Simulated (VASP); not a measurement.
These are PBEsol GGA, VASP's PBE PAW potentials (set 64) (plane waves; VASP 6.6.1) values and carry that method's errors.

Input for VASP

INCAR:
```
ALGO = Normal
EDIFF = 1E-6
EDIFFG = -0.02
ENCUT = 400
GGA = PS
IBRION = 2
ISIF = 3
ISMEAR = 0
LASPH = .TRUE.
LCHARG = .FALSE.
LMAXMIX = 4
LREAL = Auto
LWAVE = .FALSE.
NELM = 100
NSW = 60
PREC = Accurate
SIGMA = 0.05
SYSTEM = CdIn2S4
```

### KPOINTS
```
Automatic mesh
0
Gamma
3 3 3
0 0 0
```

**POSCAR**
```
CdIn2S4
1.0
  0.0000000000   5.4271038214   5.4271038214
  5.4271038214   0.0000000000   5.4271038214
  5.4271038214   5.4271038214   0.0000000000
Cd In S
2 4 8
Direct
  1.0000000000   0.0000000000   0.0000000000
  0.2500000000   0.2500000000   0.2500000000
  0.6250000000   0.1250000000   0.6250000000
  0.1250000000   0.6250000000   0.6250000000
  0.6250000000   0.6250000000   0.1250000000
  0.6250000000   0.6250000000   0.6250000000
  0.3844009508   0.8467971477   0.3844009508
  0.4032028523   0.8655990492   0.8655990492
  0.3844009508   0.3844009508   0.8467971477
  0.8655990492   0.4032028523   0.8655990492
  0.3844009508   0.3844009508   0.3844009508
  0.8655990492   0.8655990492   0.8655990492
  0.8467971477   0.3844009508   0.3844009508
  0.8655990492   0.8655990492   0.4032028523
```

POTCAR, in this order: Cd In_d S (PBE.64 set). Program: vasp_std.

Task: Predict the energy per atom (σ→0).

Result: 
The energy per atom (σ→0) is -4.149 eV/atom.

**OSZICAR**
```
...
DAV:  10    -0.580901780710E+02   -0.51045E-03   -0.16942E-02   774   0.709E-01    0.280E-01
DAV:  11    -0.580901995690E+02   -0.21498E-04   -0.23224E-03   752   0.357E-01    0.201E-01
DAV:  12    -0.580903327778E+02   -0.13321E-03   -0.36345E-04   796   0.769E-02    0.549E-02
DAV:  13    -0.580903404807E+02   -0.77028E-05   -0.29198E-04   792   0.122E-01    0.315E-02
DAV:  14    -0.580903429862E+02   -0.25055E-05   -0.28116E-05   640   0.234E-02    0.249E-02
DAV:  15    -0.580903420554E+02    0.93079E-06   -0.12048E-05   664   0.197E-02    0.101E-02
DAV:  16    -0.580903428270E+02   -0.77159E-06   -0.22695E-06   496   0.653E-03
   1 F= -.58090343E+02 E0= -.58090343E+02  d E =-.580903E+02
```

The compound is CdIn2S4 in the spinel structure. It was relaxed first. The start is the result of an earlier pass.
